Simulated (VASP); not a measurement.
VASP runs on MnAs (space group P6_3/mmc) share one base input (PBE GGA, plane waves, VASP's PBE PAW potentials (set 64)) and change the settings named in each case.

**KPOINTS**
```
kpoints
0
gamma
  4 4 1
```

### POSCAR
```
MnAs
1.0
  3.4822720000   0.0000000000   0.0000000000
 -1.7411360000   3.0157360000   0.0000000000
  0.0000000000   0.0000000000  11.7478850000
Mn As
4 4
Cartesian
 -0.0000017411   2.0104916719   1.4684856250
  1.7411377411   1.0052443281   7.3424281250
  1.7411377411   1.0052443281  10.2793993750
 -0.0000017411   2.0104916719   4.4054568750
  0.0000000000   0.0000000000   0.0000000000
  0.0000000000   0.0000000000   5.8739425000
 -0.0000017411   2.0104916719   8.8109137500
  1.7411377411   1.0052443281   2.9369712500
```

**INCAR**
```
SYSTEM = MnAs
PREC = Accurate; ENCUT = 300; LREAL = F
LASPH = T
EDIFF = 1E-6; NELM = 100; ALGO = Normal
LMAXMIX = 4
ISMEAR = 0; SIGMA = 0.136
GGA = PE
MAGMOM = 4*4.0 4*0.0
ISPIN = 2
ISIF = 2
LWAVE = F; LCHARG = F; LORBIT = 11
```

POTCAR, in this order: Mn_pv As (PBE.64 set). Program: vasp_std.

```csv
change,E(σ→0) (eV/atom),pressure (GPa),largest force (eV/Å),−TS (eV)
base run,-6.9369,5.17,0.040,-0.0718
GGA = PS,-7.4922,-0.96,0.127,-0.0712
"GGA_COMPAT = .FALSE., ISPIN removed, LNONCOLLINEAR = .TRUE., LSORBIT = .TRUE., MAGMOM = 0.0 0.0 4.0 0.0 0.0 4.0 0.0 0.0 4.0 0.0 0.0 4.0 0.0 0.0 0.0 0.0 0.0 0.0 0.0 0.0 0.0 0.0 0.0 0.0, program vasp_ncl",-6.9499,5.18,0.038,-0.0724
KPOINTS 1×1×1 Γ-centred mesh,-4.7416,10.66,0.305,-0.0174
```
 Energies of different potentials or functionals have different zeros.  The moments were started parallel, and other spin orders were not tried in this run.

The structure was generated: MnAs was put into an ordered model structure, which need not be its known phase. The cell was not relaxed at this level, its lattice was scaled by up to 2.5 %.
